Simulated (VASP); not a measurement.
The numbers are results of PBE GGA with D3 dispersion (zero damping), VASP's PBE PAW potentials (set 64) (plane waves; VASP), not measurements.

The input files of a VASP run:

**INCAR**
```
SYSTEM = Eu
PREC = Accurate; ENCUT = 520; LREAL = F
LASPH = T; ICHARG = 11
EDIFF = 1E-7; NELM = 100; ALGO = Normal
LMAXMIX = 6
ISMEAR = 0; SIGMA = 0.05
GGA = PE; IVDW = 11
LWAVE = F; LCHARG = F; LORBIT = 11
```

### POSCAR
```
Eu
1
   -2.1850208043     2.1850208043     2.1850208043
    2.1850208043    -2.1850208043     2.1850208043
    2.1850208043     2.1850208043    -2.1850208043
Eu
1
Direct
  0.0000000000   0.0000000000   0.0000000000
```

**KPOINTS**
```
k-points along high-symmetry lines
15
Line-mode
Reciprocal
  0.000000   0.000000   0.000000 ! GAMMA
  0.500000  -0.500000   0.500000 ! H

  0.500000  -0.500000   0.500000 ! H
  0.000000  -0.000000   0.500000 ! N

  0.000000  -0.000000   0.500000 ! N
  0.000000   0.000000   0.000000 ! GAMMA

  0.000000   0.000000   0.000000 ! GAMMA
  0.250000   0.250000   0.250000 ! P

  0.250000   0.250000   0.250000 ! P
  0.500000  -0.500000   0.500000 ! H

  0.250000   0.250000   0.250000 ! P
  0.000000  -0.000000   0.500000 ! N
```

POTCAR, in this order: Eu_2 (PBE.64 set). Program: vasp_std. Read from the step before: CHGCAR.

What VASP printed:

File OUTCAR:
```
 ion  position               nearest neighbor table
   1  0.000  0.000  0.000-
  LATTYP: Found a body centered cubic cell.
 ALAT       =     4.3700416086
 Subroutine PRICEL returns:
 Original cell was already a primitive cell.
 Subroutine GETGRP returns: Found 48 space group operations
The static configuration has the point symmetry O_h .
The dynamic configuration has the point symmetry O_h .
 Subroutine INISYM returns: Found 48 space group operations
   k-points           NKPTS =     90   k-points in BZ     NKDIM =     90   number of bands    NBANDS=      8
   number of dos      NEDOS =    301   number of ions     NIONS =      1
   total plane-waves  NPLWV =  21952
   dimension x,y,z NGX =    28 NGY =   28 NGZ =   28
   dimension x,y,z NGXF=    56 NGYF=   56 NGZF=   56
   ions per type =               1
   PREC   = accura    normal or accurate (medium, high low for compatibility)
   ISTART =      0    job   : 0-new  1-cont  2-samecut
   ICHARG =     11    charge: 1-file 2-atom 10-const
   ISPIN  =      1    spin polarized calculation?
   LNONCOLLINEAR =      F non collinear calculations
   LSORBIT =      F    spin-orbit coupling
   INIWAV =      1    electr: 0-lowe 1-rand  2-diag
   ENCUT  =  520.0 eV  38.22 Ry    6.18 a.u.   7.04  7.04  7.04*2*pi/ulx,y,z
   NELM   =    100;   NELMIN=  2; NELMDL= -5     # of ELM steps
   EDIFF  = 0.1E-06   stopping-criterion for ELM
   LREAL  =      F    real-space projection
   NLSPLINE    = F    spline interpolate recip. space projectors
   LMAXMIX     =    6 max onsite mixed and CHGCAR
   VOSKOWN=      0    Vosko Wilk Nusair interpolation
   EDIFFG = 0.1E-05   stopping-criterion for IOM
   NSW    =      0    number of steps for IOM
   NBLOCK =      1;   KBLOCK =      1    inner block; outer block
   IBRION =     -1    ionic relax: 0-MD 1-quasi-New 2-CG
   NFREE  =      0    steps in history (QN), initial steepest desc. (CG)
   ISIF   =      2    stress and relaxation
   ISYM   =      2    0-nonsym 1-usesym 2-fastsym
   TEIN   =    0.0    initial temperature
   TEBEG  =    0.0;   TEEND  =   0.0 temperature during run
   SMASS  =  -3.00    Nose mass-parameter (am)
   PSTRESS=    0.0 pullay stress
   NELECT =       8.0000    total number of electrons
   EFERMI =   0.00;   METHOD = LEGACY
   ISMEAR =     0;   SIGMA  =   0.05  broadening in eV -4-tet -1-fermi 0-gaus
   IALGO  =     38    algorithm
   LDIAG  =      T    sub-space diagonalisation (order eigenvalues)
   IMIX   =      4    mixing-type and parameters
     AMIX     =   0.40;   BMIX     =  1.00
     AMIX_MAG =   1.60;   BMIX_MAG =  1.00
     AMIN     =   0.10
   GGA     = PE    functional components
   VOSKOWN =     0    Vosko Wilk Nusair interpolation
   LHFCALC =     F    Hartree Fock is set to
   LHFONE  =     F    Hartree Fock one center treatment
   AEXX    =    0.0000 exact exchange contribution
   IVDW    =    11    specifies the selected vdW correction
   LEPSILON=     F    determine dielectric tensor
   LRPA    =     F    only Hartree local field effects (RPA)
  energy-cutoff  :      520.00
  volume of cell :       41.73
      direct lattice vectors                 reciprocal lattice vectors
    -2.185020804  2.185020804  2.185020804     0.000000000  0.228830773  0.228830773
     2.185020804 -2.185020804  2.185020804     0.228830773  0.000000000  0.228830773
     2.185020804  2.185020804 -2.185020804     0.228830773  0.228830773  0.000000000
 k-point     1 :   0.0000 0.0000 0.0000  plane waves:    1157
 k-point     2 :   0.0357-0.0357 0.0357  plane waves:    1109
 k-point     3 :   0.0714-0.0714 0.0714  plane waves:    1112
 k-point     4 :   0.1071-0.1071 0.1071  plane waves:    1116
 k-point     5 :   0.1429-0.1429 0.1429  plane waves:    1116
 k-point     6 :   0.1786-0.1786 0.1786  plane waves:    1116
 k-point     7 :   0.2143-0.2143 0.2143  plane waves:    1120
 k-point     8 :   0.2500-0.2500 0.2500  plane waves:    1120
 k-point     9 :   0.2857-0.2857 0.2857  plane waves:    1128
 k-point    10 :   0.3214-0.3214 0.3214  plane waves:    1136
 k-point    11 :   0.3571-0.3571 0.3571  plane waves:    1136
...
```

**OSZICAR**
```
       N       E                     dE             d eps       ncg     rms          rms(c)
DAV:   1     0.102268151383E+02    0.10227E+02   -0.39568E+03  1504   0.834E+02
DAV:   2    -0.201179537810E+01   -0.12239E+02   -0.11634E+02  1992   0.109E+02
DAV:   3    -0.224195620632E+01   -0.23016E+00   -0.19887E+00  1968   0.104E+01
DAV:   4    -0.224803502621E+01   -0.60788E-02   -0.59628E-02  2280   0.138E+00
DAV:   5    -0.224804235608E+01   -0.73299E-05   -0.73299E-05  2032   0.633E-02
DAV:   6    -0.224804237247E+01   -0.16389E-07   -0.16334E-07  2256   0.337E-03
   1 F= -.24706746E+01 E0= -.24701529E+01  d E =-.104332E-02
```

OUTCAR:
```
 val. band max:        1.9721687126   @ k =   0.2857  -0.2857   0.5000

 cond. band min:       2.1203866085   @ k =   0.3214   0.0357   0.3214



 k-point     1 :       0.0000    0.0000    0.0000
  band No.  band energies     occupation
      1     -16.5541      2.00000
      2     -16.5541      2.00000
      3     -16.5541      2.00000
      4      -1.9427      2.00000
      5       4.5461      0.00000
      6       4.5461      0.00000
      7       4.5461      0.00000
      8       6.3337      0.00000

 k-point     2 :       0.0357   -0.0357    0.0357
  band No.  band energies     occupation
      1     -16.5641      2.00000
      2     -16.5585      2.00000
      3     -16.5585      2.00000
      4      -1.8804      2.00000
      5       4.5226      0.00000
      6       4.5226      0.00000
      7       4.5776      0.00000
      8       6.1836      0.00000

 k-point     3 :       0.0714   -0.0714    0.0714
  band No.  band energies     occupation
      1     -16.5927      2.00000
      2     -16.5715      2.00000
      3     -16.5715      2.00000
      4      -1.6966      2.00000
      5       4.4626      0.00000
      6       4.4626      0.00000
      7       4.6716      0.00000
      8       5.7894      0.00000

 k-point     4 :       0.1071   -0.1071    0.1071
  band No.  band energies     occupation
      1     -16.6360      2.00000
      2     -16.5926      2.00000
      3     -16.5926      2.00000
      4      -1.4005      2.00000
      5       4.3918      0.00000
      6       4.3918      0.00000
      7       4.8270      0.00000
      8       5.2635      0.00000

 k-point     5 :       0.1429   -0.1429    0.1429
  band No.  band energies     occupation
      1     -16.6884      2.00000
      2     -16.6208      2.00000
      3     -16.6208      2.00000
      4      -1.0070      2.00000
      5       4.3397      0.00000
      6       4.3397      0.00000
      7       4.6892      0.00000
      8       5.0416      0.00000
...
```

The 4f electrons are frozen in the core of the lanthanide potential, so 4f levels and their magnetism are missing. Eu is a metal in this run: the fifth band is empty at Γ and filled near H, so it crosses the Fermi level. The "val. band max" and "cond. band min" lines are only the sampled levels just below and above the Fermi level, not the edges of a gap. The density is held fixed in this step, so its total energy and stress have no physical meaning.

The crystal is elemental Eu in the bcc structure. It was relaxed first, which changed the volume by -13 %.
